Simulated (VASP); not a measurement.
Input:

```yaml
crystal:
  lattice:
    - [4.51498, 0.00000, 0.00000]
    - [0.00000, 4.51498, 0.00000]
    - [0.00000, 0.00000, 3.18077]
  atoms:
    - { symbol: Ir, position: [0.00000, 0.00000, 0.00000] }
    - { symbol: Ir, position: [0.50000, 0.50000, 0.50000] }
    - { symbol: O, position: [0.30845, 0.30845, 0.00000] }
    - { symbol: O, position: [0.80845, 0.19155, 0.50000] }
    - { symbol: O, position: [0.19155, 0.80845, 0.50000] }
    - { symbol: O, position: [0.69155, 0.69155, 0.00000] }
```

Calculation: PBE GGA with D3 dispersion (Becke-Johnson damping), VASP's PBE PAW potentials (set 64) (plane waves; VASP). Settings: 520 eV cut-off, 8×8×11 Γ-centred mesh, tetrahedra with Blöchl corrections, potentials Ir O.

The cores are frozen, which limits the accuracy of field gradients.

Give the principal components of the electric field gradient (V/Å²) and the asymmetry η at each nucleus. Order the axes as |Vzz| ≥ |Vxx| ≥ |Vyy|, with η = (Vyy − Vxx)/Vzz.

| atom | Vxx | Vyy | Vzz | η |
|---|---|---|---|---|
| Ir1 | -182.0 | -18.4 | 200.4 | 0.82 |
| Ir2 | -182.0 | -18.4 | 200.4 | 0.82 |
| O3 | 57.7 | 41.4 | -99.1 | 0.17 |
| O4 | 57.7 | 41.4 | -99.1 | 0.17 |
| O5 | 57.7 | 41.4 | -99.1 | 0.17 |
| O6 | 57.7 | 41.4 | -99.1 | 0.17 |

The compound is IrO2 in the rutile structure. It was relaxed first.
